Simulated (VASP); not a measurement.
Input:

```xyz
4
Lattice="3.1053 0.0000 0.0000 -1.5527 2.6893 0.0000 0.0000 0.0000 4.9753" Properties=species:S:1:pos:R:3 pbc="T T T"
Al     0.0000     1.7928     4.9587
Al     1.5527     0.8964     2.4710
N      0.0000     1.7928     1.8824
N      1.5527     0.8964     4.3700
```

Calculation: r2SCAN meta-GGA, VASP's PBE PAW potentials (set 64) (plane waves; VASP). Settings: 520 eV cut-off, 11×11×6 Γ-centred mesh, tetrahedra with Blöchl corrections, potentials Al N.

Q: The job: AlN (relaxed from the wurtzite structure, space group P6_3mc), 4 atoms, r2SCAN, static run followed by bands along high-symmetry lines, 520 eV, 11×11×6 Γ-centred mesh. Roughly how much core time does it take on a busy server core?

A: About 6 core-minutes (one run on a shared machine, a rough figure). It had 64 irreducible k-points, 12 bands, up to 1132 plane waves and 26 electronic steps.

The structure was generated: AlN was put into the wurtzite type (P6_3mc), which is its stable phase at ambient conditions. It was relaxed first.
